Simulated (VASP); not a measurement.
# Si in VASP: further runs

The runs below take Si through relaxation of cell and atoms, single point, with PBE.

Program: VASP 6.6.1. These are calculated values, not measurements. Logs are shortened: lines on timing, memory, paths and dates and some standing lists are left out, and cuts for length are marked.

**1. The cell of the first run**

It takes space group Fd-3m (No. 227, cubic). The conventional cell has a = 5.470 Å, b = 5.470 Å, c = 5.470 Å, α = 90.00°, β = 90.00°, γ = 90.00°. Si (site symmetry -43m) has 4 Si at 2.37 Å within 3.1 Å.

**2. Relaxation of cell and atoms, PBE**

Contents of INCAR:

```
SYSTEM = Si
PREC     = Accurate       ! precision mode
ENCUT    = 600            ! plane-wave cutoff, eV
EDIFF    = 1E-7           ! SCF threshold, eV
ISMEAR   = 0              ! smearing method
SIGMA    = 0.1            ! smearing width, eV
LREAL    = .False.        ! projectors in reciprocal space
LASPH    = .True.         ! aspherical terms in the spheres
NELM     = 60             ! most SCF steps
ALGO     = Normal         ! electronic algorithm
ISIF     = 3              ! what is computed and relaxed
LWAVE    = .False.        ! write WAVECAR
LCHARG   = .False.        ! write CHGCAR
GGA      = PE             ! functional
IBRION   = 2              ! ionic algorithm
NSW      = 90             ! ionic steps
EDIFFG   = -0.04          ! ionic threshold
```

Contents of KPOINTS:

```
regular mesh
0
Gamma
  6 6 6
  0 0 0
```

Contents of POSCAR:

```
Si
1.0
    0.0000000000      2.7348876228      2.7348876228
    2.7348876228      0.0000000000      2.7348876228
    2.7348876228      2.7348876228      0.0000000000
Si
2
Direct
    0.2500000000      0.2500000000      0.2500000000
    0.0000000000      0.0000000000      0.0000000000
```

Potentials or basis: VASP PAW PBE potentials, release 64 (Si).

The run is started by

```sh
> cat potpaw_PBE.64/Si/POTCAR > POTCAR
> mpirun -np 1 vasp_std > vasp.out
```

OUTCAR:

```text
SYSTEM = Si
   PREC = Accurate
   ENCUT = 600
   EDIFF = 1E-7
   ISMEAR = 0
   LREAL = .False.
   LASPH = .True.
   NELM = 60
   ISIF = 3
   GGA = PE
   IBRION = 2
   NSW = 90
   EDIFFG = -0.04

 ion  position               nearest neighbor table
   1  0.250  0.250  0.250-   2 2.37   2 2.37   2 2.37   2 2.37
   2  0.000  0.000  0.000-   1 2.37   1 2.37   1 2.37   1 2.37

  LATTYP: Found a face centered cubic cell.
 ALAT       =     5.4697752456

  Lattice vectors:

 A1 = (   0.0000000000,   2.7348876228,   2.7348876228)
 A2 = (   2.7348876228,   0.0000000000,   2.7348876228)
 A3 = (   2.7348876228,   2.7348876228,   0.0000000000)

Analysis of symmetry for initial positions (statically):
[... 6 lines left out ...]

 Subroutine GETGRP returns: Found 48 space group operations
 (whereof 24 operations were pure point group operations)
 out of a pool of 48 trial point group operations.

The static configuration has the point symmetry T_d .
 The point group associated with its full space group is O_h .

Analysis of symmetry for dynamics (positions and initial velocities):
[... 6 lines left out ...]

 Subroutine GETGRP returns: Found 48 space group operations
 (whereof 24 operations were pure point group operations)
 out of a pool of 48 trial point group operations.

The dynamic configuration has the point symmetry T_d .
 The point group associated with its full space group is O_h .

 Subroutine INISYM returns: Found 48 space group operations
 (whereof 24 operations are pure point group operations),
 and found     1 'primitive' translations

----------------------------------------------------------------------------------------

                                     Primitive cell

  volume of cell :      40.9118

  direct lattice vectors                    reciprocal lattice vectors
     0.000000000  2.734887623  2.734887623    -0.182822868  0.182822868  0.182822868
     2.734887623  0.000000000  2.734887623     0.182822868 -0.182822868  0.182822868
     2.734887623  2.734887623  0.000000000     0.182822868  0.182822868 -0.182822868

  length of vectors
     3.867715168  3.867715168  3.867715168     0.316658497  0.316658497  0.316658497

  position of ions in fractional coordinates (direct lattice)
     0.250000000  0.250000000  0.250000000
     0.000000000  0.000000000  0.000000000

  ion indices of the primitive-cell ions
   primitive index   ion index
                 1           1
                 2           2

----------------------------------------------------------------------------------------

 KPOINTS: regular mesh

Automatic generation of k-mesh.
 Grid dimensions read from file:
 generate k-points for:    6    6    6

 Generating k-lattice:

  Cartesian coordinates                     Fractional coordinates (reciprocal lattice)
    -0.030470478  0.030470478  0.030470478     0.166666667  0.000000000  0.000000000
     0.030470478 -0.030470478  0.030470478     0.000000000  0.166666667  0.000000000
     0.030470478  0.030470478 -0.030470478     0.000000000  0.000000000  0.166666667

  Length of vectors
     0.052776416  0.052776416  0.052776416

  Shift w.r.t. Gamma in fractional coordinates (k-lattice)
     0.000000000  0.000000000  0.000000000

 Subroutine IBZKPT returns following result:
 ===========================================

 Found     16 irreducible k-points:

 Following reciprocal coordinates:
            Coordinates               Weight
  0.000000  0.000000  0.000000      1.000000
  0.166667  0.000000  0.000000      8.000000
  0.333333  0.000000  0.000000      8.000000
  0.500000  0.000000  0.000000      4.000000
  0.166667  0.166667  0.000000      6.000000
  0.333333  0.166667  0.000000     24.000000
  0.500000  0.166667  0.000000     24.000000
 -0.333333  0.166667  0.000000     24.000000
 -0.166667  0.166667  0.000000     12.000000
  0.333333  0.333333  0.000000      6.000000
  0.500000  0.333333  0.000000     24.000000
 -0.333333  0.333333  0.000000     12.000000
  0.500000  0.500000  0.000000      3.000000
  0.500000  0.333333  0.166667     24.000000
 -0.333333  0.333333  0.166667     24.000000
 -0.333333  0.500000  0.166667     12.000000
   k-points           NKPTS =     16   k-points in BZ     NKDIM =     16   number of bands    NBANDS=      8
   number of dos      NEDOS =    301   number of ions     NIONS =      2
   total plane-waves  NPLWV =  32768
   dimension x,y,z NGX =    32 NGY =   32 NGZ =   32
   dimension x,y,z NGXF=    64 NGYF=   64 NGZF=   64
   ions per type =               2
   NGX,Y,Z   is equivalent  to a cutoff of  13.75, 13.75, 13.75 a.u.
   NGXF,Y,Z  is equivalent  to a cutoff of  27.51, 27.51, 27.51 a.u.
 SYSTEM =  Si
   PREC   = accura    normal or accurate (medium, high low for compatibility)
   ISTART =      0    job   : 0-new  1-cont  2-samecut
   ICHARG =      2    charge: 1-file 2-atom 10-const
   ISPIN  =      1    spin polarized calculation?
   LNONCOLLINEAR =      F non collinear calculations
   LSORBIT =      F    spin-orbit coupling
   LASPH  =      T    aspherical Exc in radial PAW
   ENCUT  =  600.0 eV  44.10 Ry    6.64 a.u.   7.72  7.72  7.72*2*pi/ulx,y,z
   NELM   =     60;   NELMIN=  2; NELMDL= -5     # of ELM steps
   EDIFF  = 0.1E-06   stopping-criterion for ELM
   LREAL  =      F    real-space projection
   EDIFFG = -.4E-01   stopping-criterion for IOM
   NSW    =     90    number of steps for IOM
   IBRION =      2    ionic relax: 0-MD 1-quasi-New 2-CG
   NFREE  =      1    steps in history (QN), initial steepest desc. (CG)
   ISIF   =      3    stress and relaxation
   ISYM   =      2    0-nonsym 1-usesym 2-fastsym
   POTIM  = 0.5000    time-step for ionic-motion
   TEBEG  =    0.0;   TEEND  =   0.0 temperature during run
   PSTRESS=    0.0 pullay stress
   NELECT =       8.0000    total number of electrons
   NUPDOWN=      -1.0000    fix difference up-down
   EMIN   =  10.00;   EMAX   =-10.00  energy-range for DOS
   EFERMI =   0.00;   METHOD = LEGACY
   ISMEAR =     0;   SIGMA  =   0.10  broadening in eV -4-tet -1-fermi 0-gaus
   EFERMI_NEDOS =   21; number of points for ismear=-14 and -15
   IALGO  =     38    algorithm
   IMIX   =      4    mixing-type and parameters
     AMIX     =   0.40;   BMIX     =  1.00
     AMIX_MAG =   1.60;   BMIX_MAG =  1.00
  volume/ion in A,a.u.               =      20.46       138.04
  Fermi-wavevector in a.u.,A,eV,Ry     =   0.950215  1.795647 12.284824  0.902909
  Thomas-Fermi vector in A             =   2.078571
   LORBIT       =      0    0 simple, 1 ext, 2 COOP (PROOUT), +10 PAW based schemes
   GGA     = PE    functional components
   LHFCALC =     F    Hartree Fock is set to
   AEXX    =    0.0000 exact exchange contribution
   IVDW    =     0    specifies the selected vdW correction
   LEPSILON=     F    determine dielectric tensor
   LRPA    =     F    only Hartree local field effects (RPA)
 conjugate gradient relaxation of ions
 non-spin polarized calculation
 Gauss-broadening in eV      SIGMA  =   0.10
  energy-cutoff  :      600.00
  volume of cell :       40.91
 maximum number of plane-waves:      1380
   NGX = 15   NGY = 15   NGZ = 15

 number of electron       8.0000000 magnetization

 Free energy of the ion-electron system (eV)
  ---------------------------------------------------
  ext. energy  EPLUGINS =         0.00000000
  ---------------------------------------------------
  free energy    TOTEN  =       -10.82648086 eV

  energy without entropy =      -10.82648086  energy(sigma->0) =      -10.82648086

 E-fermi :   5.9858     XC(G=0):  -9.3202

 val. band max:        5.6183385779   @ k =   0.0000   0.0000   0.0000
 cond. band min:       6.3679569999   @ k =   0.5000   0.5000   0.0000
 fundamental gap:      0.7496184220
 Fermi energy:         5.9857599711

 k-point     1 :       0.0000    0.0000    0.0000
  band No.  band energies     occupation
      1      -6.1939      2.00000
      2       5.6183      2.00000
      3       5.6183      2.00000
      4       5.6183      2.00000
      5       8.1717      0.00000
      6       8.1717      0.00000
      7       8.1717      0.00000
      8       8.7463      0.00000

 k-point     2 :       0.1667    0.0000    0.0000
  band No.  band energies     occupation
      1      -5.8394      2.00000
      2       3.2548      2.00000
      3       5.1774      2.00000
      4       5.1774      2.00000
      5       7.9006      0.00000
      6       8.8072      0.00000
      7       8.8072      0.00000
      8      10.8922      0.00000

 k-point     3 :       0.3333    0.0000    0.0000
  band No.  band energies     occupation
      1      -4.8443      2.00000
      2       0.3492      2.00000
      3       4.6356      2.00000
      4       4.6356      2.00000
      5       7.3077      0.00000
      6       9.1183      0.00000
      7       9.1183      0.00000
      8      13.3982      0.00000

 k-point     4 :       0.5000    0.0000    0.0000
  band No.  band energies     occupation
      1      -3.9161      2.00000
      2      -1.2494      2.00000
      3       4.4397      2.00000
      4       4.4397      2.00000
      5       7.0818      0.00000
      6       8.9644      0.00000
      7       8.9644      0.00000
      8      13.3173      0.00000

 k-point     5 :       0.1667    0.1667    0.0000
  band No.  band energies     occupation
      1      -5.7186      2.00000
      2       3.5638      2.00000
      3       4.4532      2.00000
      4       4.4532      2.00000
      5       7.3301      0.00000
      6       9.8252      0.00000
      7       9.9166      0.00000
      8       9.9166      0.00000

 k-point     6 :       0.3333    0.1667    0.0000
  band No.  band energies     occupation
      1      -4.9190      2.00000
      2       1.2155      2.00000
      3       3.6576      2.00000
      4       3.9094      2.00000
      5       7.5846      0.00000
      6       9.6215      0.00000
      7      10.1169      0.00000
      8      10.6482      0.00000

 k-point     7 :       0.5000    0.1667    0.0000
  band No.  band energies     occupation
      1      -3.7565      2.00000
      2      -0.9048      2.00000
      3       2.8868      2.00000
      4       3.8775      2.00000
      5       7.6553      0.00000
      6       9.6768      0.00000
      7      10.2193      0.00000
      8      11.9794      0.00000

 k-point     8 :      -0.3333    0.1667    0.0000
  band No.  band energies     occupation
      1      -4.1310      2.00000
      2      -0.3203      2.00000
      3       2.6266      2.00000
      4       4.3452      2.00000
      5       8.0411      0.00000
      6       9.6982      0.00000
      7       9.8288      0.00000
      8      12.8093      0.00000

 k-point     9 :      -0.1667    0.1667    0.0000
  band No.  band energies     occupation
      1      -5.2623      2.00000
      2       1.9212      2.00000
      3       3.2610      2.00000
      4       5.0615      2.00000
      5       8.5930      0.00000
      6       9.1516      0.00000
      7       9.4275      0.00000
      8      11.1969      0.00000

 k-point    10 :       0.3333    0.3333    0.0000
  band No.  band energies     occupation
      1      -4.3247      2.00000
      2       0.6283      2.00000
      3       3.2512      2.00000
      4       3.2512      2.00000
      5       6.3747      0.00000
      6       7.6374      0.00000
      7      12.7873      0.00000
      8      12.7873      0.00000

 k-point    11 :       0.5000    0.3333    0.0000
  band No.  band energies     occupation
      1      -3.1851      2.00000
      2      -0.8984      2.00000
      3       2.0691      2.00000
      4       3.1164      2.00000
      5       6.7123      0.00000
      6       8.3383      0.00000
      7      12.9812      0.00000
      8      12.9923      0.00000

 k-point    12 :      -0.3333    0.3333    0.0000
  band No.  band energies     occupation
      1      -2.9984      2.00000
      2      -1.0943      2.00000
      3       1.3081      2.00000
      4       3.5492      2.00000
      5       7.2037      0.00000
      6      11.3933      0.00000
      7      12.0213      0.00000
      8      12.5851      0.00000

 k-point    13 :       0.5000    0.5000    0.0000
  band No.  band energies     occupation
      1      -2.1269      2.00000
      2      -2.1269      2.00000
      3       2.8241      2.00000
      4       2.8241      2.00000
      5       6.3680      0.00000
      6       6.3680      0.00000
      7      15.5486      0.00000
      8      15.5486      0.00000

 k-point    14 :       0.5000    0.3333    0.1667
  band No.  band energies     occupation
      1      -3.9490      2.00000
      2       0.0109      2.00000
      3       2.1283      2.00000
      4       3.3749      2.00000
      5       8.4610      0.00000
      6       9.3354      0.00000
      7       9.7924      0.00000
      8      12.5980      0.00000

 k-point    15 :      -0.3333    0.3333    0.1667
  band No.  band energies     occupation
      1      -2.9892      2.00000
      2      -1.1606      2.00000
      3       1.6939      2.00000
      4       2.9212      2.00000
      5       8.9812      0.00000
      6       9.1331      0.00000
      7      11.6724      0.00000
      8      12.0532      0.00000

 k-point    16 :      -0.3333    0.5000    0.1667
  band No.  band energies     occupation
      1      -2.0137      2.00000
      2      -2.0137      2.00000
      3       2.0584      2.00000
      4       2.0584      2.00000
      5       8.3675      0.00000
      6       8.3675      0.00000
      7      12.3022      0.00000
      8      12.3022      0.00000

------------------------ aborting loop because EDIFF is reached ----------------------------------------

  FORCE on cell =-STRESS in cart. coord.  units (eV):
  Direction    XX          YY          ZZ          XY          YZ          ZX
  --------------------------------------------------------------------------------------
  -------------------------------------------------------------------------------------
  Total        0.0028021      0.0028021      0.0028021     -0.0000000     -0.0000000     -0.0000000
  in kB        0.1097354      0.1097354      0.1097354     -0.0000000     -0.0000000     -0.0000000
  external PRESSURE =       0.1097354 kB  Pullay stress =       0.0000000 kB

 VOLUME and BASIS-vectors are now :
 -----------------------------------------------------------------------------
  energy-cutoff  :      600.00
  volume of cell :       40.91
      direct lattice vectors                 reciprocal lattice vectors
     0.000000000  2.734887623  2.734887623    -0.182822868  0.182822868  0.182822868
     2.734887623  0.000000000  2.734887623     0.182822868 -0.182822868  0.182822868
     2.734887623  2.734887623  0.000000000     0.182822868  0.182822868 -0.182822868

 POSITION                                       TOTAL-FORCE (eV/Angst)
 -----------------------------------------------------------------------------------
      1.36744      1.36744      1.36744         0.000000      0.000000      0.000000
      0.00000      0.00000      0.00000        -0.000000     -0.000000     -0.000000
 -----------------------------------------------------------------------------------
    total drift:                               -0.000000      0.000000      0.000000

  FREE ENERGIE OF THE ION-ELECTRON SYSTEM (eV)
  ---------------------------------------------------
  free  energy   TOTEN  =       -10.8264808616 eV

  energy  without entropy=      -10.8264808594  energy(sigma->0) =      -10.82648086

 reached required accuracy - stopping structural energy minimisation
```

It took 3.5 s on 1 thread of Intel Xeon 6975P-C (Granite Rapids), shared host; peak memory 0.16 GiB.

What came out:

```yaml
Free_energy: -10.8265 eV
Pressure_after_relaxing: 0.0 GPa
Band_gap_on_the_k_mesh: 0.75 eV, indirect (least direct gap 2.55 eV)
```

Final structure:
```
CELL_PARAMETERS angstrom
0.00000 2.73489 2.73489
2.73489 0.00000 2.73489
2.73489 2.73489 0.00000
ATOMIC_POSITIONS crystal
Si 0.25000 0.25000 0.25000
Si 0.00000 0.00000 0.00000
```

Caveat: the relaxation stopped at its first step, so nothing moved.

**3. Single point, PBE**

Contents of INCAR:

```
SYSTEM = Si
ALGO = Normal ; EDIFF = 1E-6
ENCUT = 520 ; GGA = PE
ISIF = 2 ; ISMEAR = 0
LASPH = .TRUE. ; LCHARG = .TRUE.
LELF = .TRUE. ; LREAL = .FALSE.
LVHAR = .TRUE. ; LWAVE = .FALSE.
NBANDS = 16 ; NELM = 60
PREC = Accurate ; SIGMA = 0.1
```

Contents of KPOINTS:

```
k-points
0
G
  6 6 2
  0 0 0
```

Contents of POSCAR:

```
Si
1.0
    3.3535034174     -1.9363172294     -0.0789578916
    3.3535034174      1.9363172294     -0.0789578916
   -2.0775260561      0.0000000000      6.3493121412
Si
4
Direct
    0.0626921167      0.0626921167      0.6876286907
    0.9373078833      0.9373078833      0.3123713093
    0.5627512649      0.5627512649      0.1876281892
    0.4372487351      0.4372487351      0.8123718108
```

Potentials or basis: VASP PAW PBE potentials, release 64 (Si).

The run is started by

```sh
> cat potpaw_PBE.64/Si/POTCAR > POTCAR
> mpirun -np 1 vasp_std > vasp.out
```

Run time: 15 s. Hardware: 1 thread of Intel Xeon 6975P-C (Granite Rapids), shared host; peak memory 0.19 GiB.

It converged, with:

```yaml
Free_energy: -21.6677 eV
Pressure: -0.1 GPa
Largest_force: 0.004 eV/Å
Band_gap_on_the_k_mesh: 0.71 eV
```

Forces in eV/Å, atoms in the order of the input:
```
Si   0.001  0.000 -0.004
Si  -0.001  0.000  0.004
Si   0.000  0.000 -0.004
Si   0.000  0.000  0.004
```

Levels at points of the mesh, in eV from the valence-band top:
```tsv
k point	band 5	band 6	band 7	band 8	band 9	band 10	band 11	band 12
(0.00, 0.00, 0.00)	-1.22	-0.04	-0.02	0.00	1.40	2.51	2.52	2.57
(0.50, 0.00, 0.00)	-3.48	-3.48	-2.19	-2.19	1.51	1.51	4.46	4.46
(0.50, 0.50, 0.00)	-2.83	-2.81	-1.19	-1.18	0.72	0.74	1.47	3.32
(0.00, 0.00, 0.50)	-0.79	-0.79	-0.78	-0.78	1.90	1.90	3.46	3.46
(0.50, 0.00, 0.50)	-2.83	-2.79	-1.20	-1.18	0.71	0.76	1.45	3.32
(0.50, 0.50, 0.50)	-3.48	-3.48	-2.19	-2.19	1.51	1.51	4.43	4.43
```

Caveat: the k points lie up to 0.50 Å⁻¹ apart. A k mesh can miss the band edges.

[end of part 1 of 2]
